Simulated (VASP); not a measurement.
# Ge24H7Cl5O in VASP: single point with PBE

Aim: the single point of Ge24H7Cl5O with PBE.

All numbers are computed with VASP 6.6.1; they aren't measurements. Logs are shortened: lines on timing, memory, paths and dates and some standing lists are left out, and cuts for length are marked.

## Step 1: The cell of the first run

The cell holds a slab with vacuum, 37 atoms: a = 12.007 Å, b = 8.004 Å, c = 18.885 Å, α = 90.00°, β = 90.00°, γ = 60.00°.

## Step 2: Single point, PBE

File INCAR:

```
SYSTEM = Ge24H7Cl5O
ALGO = Normal
EDIFF = 1E-6
ENCUT = 520
GGA = PE
GGA_COMPAT = .FALSE.
ISIF = 2
ISMEAR = 0
LASPH = .TRUE.
LCHARG = .TRUE.
LELF = .TRUE.
LREAL = Auto
LVHAR = .TRUE.
LWAVE = .FALSE.
NBANDS = 216
NCORE = 4
NELM = 120
NELMDL = -8
PREC = Accurate
SIGMA = 0.05
```

File KPOINTS:

```
k-points
0
G
  1 2 1
  0 0 0
```

File POSCAR:

```
Ge24H7Cl5O
1.0
   12.0066730000      0.0000000000      0.0000000000
    4.0022240000      6.9320560000      0.0000000000
    0.0000000000      0.0000000000     18.8847530000
H Ge Cl O
7 24 5 1
Direct
    0.1111110858      0.1666667148      0.0529527709
    0.4444443914      0.1666667148      0.0529527709
    0.7777777803      0.1666667148      0.0529527709
    0.1111110858      0.6666667148      0.0529527709
    0.4444443914      0.6666667148      0.0529527709
    0.7777777803      0.6666667148      0.0529527709
    0.4786680858      0.1960184684      0.4809367642
    0.1111110858      0.1666667148      0.1350296189
    0.4444443914      0.1666667148      0.1350296189
    0.7777777803      0.1666667148      0.1350296189
    0.1111110858      0.6666667148      0.1350296189
    0.4444443914      0.6666667148      0.1350296189
    0.7777777803      0.6666667148      0.1350296189
   -0.1117759043      0.3345506730      0.1786323602
    0.2225036401      0.3359313600      0.1796585319
    0.5544260802      0.3361109604      0.1799103753
   -0.1110471950      0.8347747046      0.1801060888
    0.2218973248      0.8341593028      0.1811162158
    0.5551359933      0.8350708650      0.1777771729
   -0.0980390644      0.2930178291      0.3074836086
    0.2181204930      0.3410022943      0.3109564631
    0.5491889527      0.3401560807      0.3112181028
   -0.1036261174      0.8428446048      0.3105815046
    0.2055081779      0.8360207996      0.3116280631
    0.5543580788      0.8319184092      0.3081293147
    0.0005512365     -0.0053963788      0.3882533703
    0.3261789060     -0.0033522522      0.3492920982
    0.6693482455     -0.0004438799      0.3494238447
   -0.0108040803      0.5017867715      0.3477008675
    0.3378394545      0.4676520213      0.3864991509
    0.6728478319      0.4952416714      0.3481058503
    0.3209696406     -0.0242448993      0.4646899009
    0.7038763002     -0.0488647235      0.4654019039
   -0.0053969933      0.4674903088      0.4629335104
    0.2107451383      0.6431464201      0.4762475845
    0.6683324938      0.5008388565      0.4640759135
    0.4434510312      0.2570067235      0.4360236536
```

Potentials or basis: VASP PAW PBE potentials, release 64 (H, Ge_d, Cl, O).

Run with:

```console
> cat potpaw_PBE.64/H/POTCAR potpaw_PBE.64/Ge_d/POTCAR potpaw_PBE.64/Cl/POTCAR potpaw_PBE.64/O/POTCAR > POTCAR
> mpirun -np 4 vasp_std > vasp.out
```

OUTCAR:

```text
SYSTEM = Ge24H7Cl5O
   EDIFF = 1E-6
   ENCUT = 520
   GGA = PE
   ISIF = 2
   ISMEAR = 0
   LASPH = .TRUE.
   LREAL = Auto
   NELM = 120
   NELMDL = -8
   PREC = Accurate

 ion  position               nearest neighbor table
   1  0.111  0.167  0.053-   8 1.55
   2  0.444  0.167  0.053-   9 1.55
   3  0.778  0.167  0.053-  10 1.55
   4  0.111  0.667  0.053-  11 1.55
   5  0.444  0.667  0.053-  12 1.55
   6  0.778  0.667  0.053-  13 1.55
   7  0.479  0.196  0.481-  37 0.96
   8  0.111  0.167  0.135-   1 1.55  14 2.46  18 2.46  15 2.48
   9  0.444  0.167  0.135-   2 1.55  19 2.44  15 2.46  16 2.47
  10  0.778  0.167  0.135-   3 1.55  17 2.45  14 2.45  16 2.47
  11  0.111  0.667  0.135-   4 1.55  15 2.44  17 2.46  18 2.47
  12  0.444  0.667  0.135-   5 1.55  16 2.44  19 2.45  18 2.47
  13  0.778  0.667  0.135-   6 1.55  14 2.45  19 2.45  17 2.47
[... 8 lines left out ...]
  22  0.549  0.340  0.311-  31 2.46  28 2.47  16 2.48  30 2.63
  23  0.896  0.843  0.311-  17 2.47  28 2.47  29 2.48  26 2.59
  24  0.206  0.836  0.312-  18 2.47  27 2.47  26 2.58
  25  0.554  0.832  0.308-  31 2.45  19 2.46  28 2.48  27 2.50
  26  0.001  0.995  0.388-  20 2.57  24 2.58  23 2.59
  27  0.326  0.997  0.349-  32 2.19  24 2.47  21 2.50  25 2.50
  28  0.669  1.000  0.349-  33 2.23  22 2.47  23 2.47  25 2.48
  29  0.989  0.502  0.348-  34 2.19  23 2.48  21 2.48  20 2.49
  30  0.338  0.468  0.386-  37 1.79  35 2.24  21 2.57  22 2.63
  31  0.673  0.495  0.348-  36 2.19  25 2.45  22 2.46  20 2.51
  32  0.321  0.976  0.465-  27 2.19
  33  0.704  0.951  0.465-  28 2.23
  34  0.995  0.467  0.463-  29 2.19
  35  0.211  0.643  0.476-  30 2.24
  36  0.668  0.501  0.464-  31 2.19
  37  0.443  0.257  0.436-   7 0.96  30 1.79

  LATTYP: Found a simple monoclinic cell.
 ALAT       =     8.0044485965
 B/A-ratio  =     2.3592821882
 C/A-ratio  =     1.3228757077
 COS(beta)  =    -0.1889822663

  Lattice vectors:

 A1 = (   4.0022240000,   6.9320560000,   0.0000000000)
 A2 = (   0.0000000000,   0.0000000000,  18.8847530000)
 A3 = (   8.0044490000,  -6.9320560000,   0.0000000000)

Analysis of symmetry for initial positions (statically):
=====================================================================
 Subroutine PRICEL returns:
 Original cell was already a primitive cell.

 Routine SETGRP: Setting up the symmetry group for a
 simple monoclinic supercell.

 Subroutine GETGRP returns: Found  1 space group operations
 (whereof  1 operations were pure point group operations)
 out of a pool of  4 trial point group operations.

The static configuration has the point symmetry C_1 .

Analysis of symmetry for dynamics (positions and initial velocities):
=====================================================================
 Subroutine PRICEL returns:
 Original cell was already a primitive cell.

 Routine SETGRP: Setting up the symmetry group for a
 simple monoclinic supercell.

 Subroutine GETGRP returns: Found  1 space group operations
 (whereof  1 operations were pure point group operations)
 out of a pool of  4 trial point group operations.

The dynamic configuration has the point symmetry C_1 .

 Subroutine INISYM returns: Found  1 space group operations
 (whereof  1 operations are pure point group operations),
 and found     1 'primitive' translations

----------------------------------------------------------------------------------------

                                     Primitive cell

  volume of cell :    1571.7955

  direct lattice vectors                    reciprocal lattice vectors
    12.006673000  0.000000000  0.000000000     0.083287019 -0.048085778  0.000000000
     4.002224000  6.932056000  0.000000000     0.000000000  0.144257346  0.000000000
     0.000000000  0.000000000 18.884753000     0.000000000  0.000000000  0.052952771

  length of vectors
    12.006673000  8.004448596 18.884753000     0.096171563  0.144257346  0.052952771

  position of ions in fractional coordinates (direct lattice)
     0.111111086  0.166666715  0.052952771
     0.444444391  0.166666715  0.052952771
     0.777777780  0.166666715  0.052952771
     0.111111086  0.666666715  0.052952771
     0.444444391  0.666666715  0.052952771
     0.777777780  0.666666715  0.052952771
[... 29 lines left out ...]
     0.668332494  0.500838857  0.464075913
     0.443451031  0.257006723  0.436023654

  ion indices of the primitive-cell ions
   primitive index   ion index
                 1           1
                 2           2
                 3           3
                 4           4
                 5           5
                 6           6
[... 29 lines left out ...]
                36          36
                37          37

----------------------------------------------------------------------------------------

 KPOINTS: k-points

Automatic generation of k-mesh.
 Grid dimensions read from file:
 generate k-points for:    1    2    1

 Generating k-lattice:

  Cartesian coordinates                     Fractional coordinates (reciprocal lattice)
     0.083287019 -0.048085778  0.000000000     1.000000000 -0.000000000  0.000000000
     0.000000000  0.072128673  0.000000000     0.000000000  0.500000000  0.000000000
     0.000000000  0.000000000  0.052952771     0.000000000  0.000000000  1.000000000

  Length of vectors
     0.096171563  0.072128673  0.052952771

  Shift w.r.t. Gamma in fractional coordinates (k-lattice)
     0.000000000  0.000000000  0.000000000

 Subroutine IBZKPT returns following result:
 ===========================================

 Found      2 irreducible k-points:

 Following reciprocal coordinates:
            Coordinates               Weight
  0.000000  0.000000  0.000000      1.000000
  0.000000  0.500000  0.000000      1.000000
   k-points           NKPTS =      2   k-points in BZ     NKDIM =      2   number of bands    NBANDS=    216
   number of dos      NEDOS =    301   number of ions     NIONS =     37
   total plane-waves  NPLWV = 756000
   dimension x,y,z NGX =    90 NGY =   60 NGZ =  140
   dimension x,y,z NGXF=   180 NGYF=  120 NGZF=  280
   ions per type =               7  24   5   1
   NGX,Y,Z   is equivalent  to a cutoff of  12.46, 12.46, 12.32 a.u.
   NGXF,Y,Z  is equivalent  to a cutoff of  24.92, 24.92, 24.65 a.u.
 SYSTEM =  Ge24H7Cl5O
   PREC   = accura    normal or accurate (medium, high low for compatibility)
   ISTART =      0    job   : 0-new  1-cont  2-samecut
   ICHARG =      2    charge: 1-file 2-atom 10-const
   ISPIN  =      1    spin polarized calculation?
   LNONCOLLINEAR =      F non collinear calculations
   LSORBIT =      F    spin-orbit coupling
   LASPH  =      T    aspherical Exc in radial PAW
   ENCUT  =  520.0 eV  38.22 Ry    6.18 a.u.  22.32 14.88 35.11*2*pi/ulx,y,z
   NELM   =    120;   NELMIN=  2; NELMDL= -8     # of ELM steps
   EDIFF  = 0.1E-05   stopping-criterion for ELM
   LREAL  =      T    real-space projection
   EDIFFG = 0.1E-04   stopping-criterion for IOM
   NSW    =      0    number of steps for IOM
   IBRION =     -1    ionic relax: 0-MD 1-quasi-New 2-CG
   NFREE  =      0    steps in history (QN), initial steepest desc. (CG)
   ISIF   =      2    stress and relaxation
   ISYM   =      2    0-nonsym 1-usesym 2-fastsym
   POTIM  = 0.5000    time-step for ionic-motion
   TEBEG  =    0.0;   TEEND  =   0.0 temperature during run
   PSTRESS=    0.0 pullay stress
   NELECT =     384.0000    total number of electrons
   NUPDOWN=      -1.0000    fix difference up-down
   EMIN   =  10.00;   EMAX   =-10.00  energy-range for DOS
   EFERMI =   0.00;   METHOD = LEGACY
   ISMEAR =     0;   SIGMA  =   0.05  broadening in eV -4-tet -1-fermi 0-gaus
   EFERMI_NEDOS =   21; number of points for ismear=-14 and -15
   IALGO  =     38    algorithm
   IMIX   =      4    mixing-type and parameters
     AMIX     =   0.40;   BMIX     =  1.00
     AMIX_MAG =   1.60;   BMIX_MAG =  1.00
  volume/ion in A,a.u.               =      42.48       286.68
  Fermi-wavevector in a.u.,A,eV,Ry     =   1.023418  1.933980 14.250541  1.047385
  Thomas-Fermi vector in A             =   2.157151
   LORBIT       =      0    0 simple, 1 ext, 2 COOP (PROOUT), +10 PAW based schemes
   GGA     = PE    functional components
   LHFCALC =     F    Hartree Fock is set to
   AEXX    =    0.0000 exact exchange contribution
   IVDW    =     0    specifies the selected vdW correction
   LEPSILON=     F    determine dielectric tensor
   LRPA    =     F    only Hartree local field effects (RPA)
 non-spin polarized calculation
 Gauss-broadening in eV      SIGMA  =   0.05
  energy-cutoff  :      520.00
  volume of cell :     1571.80
 maximum number of plane-waves:     42337
 NGX is ok and might be reduce to    90
   NGX = 45   NGY = 29   NGZ = 71

 number of electron     384.0000057 magnetization

 Free energy of the ion-electron system (eV)
  ---------------------------------------------------
  ext. energy  EPLUGINS =         0.00000000
  ---------------------------------------------------
  free energy    TOTEN  =      -148.35196226 eV

  energy without entropy =     -148.35196226  energy(sigma->0) =     -148.35196226

 E-fermi :  -0.9991     XC(G=0):  -5.0121

 val. band max:       -1.2916498439   @ k =   0.0000   0.5000   0.0000
 cond. band min:      -0.6910358694   @ k =   0.0000   0.0000   0.0000
 fundamental gap:      0.6006139746
 Fermi energy:        -0.9990845563

 k-point     1 :       0.0000    0.0000    0.0000
  band No.  band energies     occupation
      1     -26.1596      2.00000
      2     -26.0881      2.00000
      3     -26.0582      2.00000
      4     -25.9989      2.00000
      5     -25.9736      2.00000
      6     -25.8408      2.00000
[... 196 lines left out ...]
    203       1.2442      0.00000
    204       1.3950      0.00000

 k-point     2 :       0.0000    0.5000    0.0000
  band No.  band energies     occupation
      1     -26.1596      2.00000
      2     -26.0881      2.00000
      3     -26.0582      2.00000
      4     -25.9989      2.00000
      5     -25.9736      2.00000
      6     -25.8408      2.00000
[... 196 lines left out ...]
    203       1.4729      0.00000
    204       1.5566      0.00000
 [bands above 204 left out]

------------------------ aborting loop because EDIFF is reached ----------------------------------------

  FORCE on cell =-STRESS in cart. coord.  units (eV):
  Direction    XX          YY          ZZ          XY          YZ          ZX
  --------------------------------------------------------------------------------------
  -------------------------------------------------------------------------------------
  Total       12.7620097      2.8798932     -1.2190121      0.4323114      0.1602262     -0.1327599
  in kB       13.0086911      2.9355597     -1.2425748      0.4406677      0.1633233     -0.1353261
  external PRESSURE =       4.9005586 kB  Pullay stress =       0.0000000 kB

 VOLUME and BASIS-vectors are now :
 -----------------------------------------------------------------------------
  energy-cutoff  :      520.00
  volume of cell :     1571.80
      direct lattice vectors                 reciprocal lattice vectors
    12.006673000  0.000000000  0.000000000     0.083287019 -0.048085778  0.000000000
     4.002224000  6.932056000  0.000000000     0.000000000  0.144257346  0.000000000
     0.000000000  0.000000000 18.884753000     0.000000000  0.000000000  0.052952771

 POSITION                                       TOTAL-FORCE (eV/Angst)
 -----------------------------------------------------------------------------------
      2.00111      1.15534      1.00000         0.097172      0.033795     -0.064842
      6.00334      1.15534      1.00000        -0.007592      0.034052      0.000341
     10.00556      1.15534      1.00000        -0.069414      0.030255     -0.051542
      4.00222      4.62137      1.00000         0.002321     -0.043869     -0.038988
      8.00445      4.62137      1.00000         0.000864      0.002631     -0.039302
     12.00667      4.62137      1.00000         0.001916      0.012215     -0.060901
[... 29 lines left out ...]
     10.02892      3.47184      8.76396        -0.070587     -0.067796     -0.018457
      6.35297      1.78158      8.23420        -0.011586     -0.407114     -1.000238
 -----------------------------------------------------------------------------------
    total drift:                               -0.003110     -0.012177     -0.004172

  FREE ENERGIE OF THE ION-ELECTRON SYSTEM (eV)
  ---------------------------------------------------
  free  energy   TOTEN  =      -148.3519622610 eV

  energy  without entropy=     -148.3519622610  energy(sigma->0) =     -148.35196226
```

Run time: 12 min. Hardware: 4 MPI ranks of Intel Xeon Platinum 8375C at 2.90GHz (Ice Lake), shared host; peak memory 0.54 GiB.

Results:

```
Free energy            : -148.3520 eV
Largest force          : 1.080 eV/Å
Band gap on the k mesh : zero (bands 192 and 193 overlap by 0.60 eV)
```

Forces on the atoms (eV/Å):
```
H    0.097  0.034 -0.065
H   -0.008  0.034  0.000
H   -0.069  0.030 -0.052
H    0.002 -0.044 -0.039
H    0.001  0.003 -0.039
H    0.002  0.012 -0.061
H   -0.150  0.438  0.596
Ge  -0.065 -0.049  0.119
Ge   0.067  0.061  0.042
Ge  -0.015 -0.118  0.024
Ge   0.026  0.134 -0.032
Ge  -0.125  0.045  0.038
Ge   0.088  0.007  0.066
Ge   0.007 -0.012  0.025
Ge   0.024  0.000  0.020
Ge   0.001  0.010 -0.046
Ge   0.018 -0.026  0.016
Ge   0.004 -0.035  0.039
Ge   0.002 -0.025  0.042
Ge   0.046 -0.050 -0.013
Ge  -0.032 -0.068  0.073
Ge  -0.024  0.003  0.059
Ge   0.008  0.007 -0.010
Ge  -0.037 -0.191  0.077
Ge   0.036  0.051  0.031
Ge  -0.019 -0.023  0.033
Ge  -0.026 -0.105  0.086
Ge  -0.008  0.034  0.242
Ge   0.010 -0.069  0.058
Ge  -0.153  0.514 -0.220
Ge   0.036 -0.038  0.065
Cl   0.124  0.085 -0.013
Cl   0.130 -0.064 -0.163
Cl  -0.011 -0.002 -0.020
Cl   0.094 -0.107  0.039
Cl  -0.071 -0.068 -0.018
O   -0.012 -0.407 -1.000
```

Caveat: the k points lie up to 0.54 Å⁻¹ apart, too coarse for converged energies and pressures of a metal; there is no dipole correction, which matters where the two faces differ.

The gap in the log of VASP goes by the Fermi energy; the results here count the filled bands.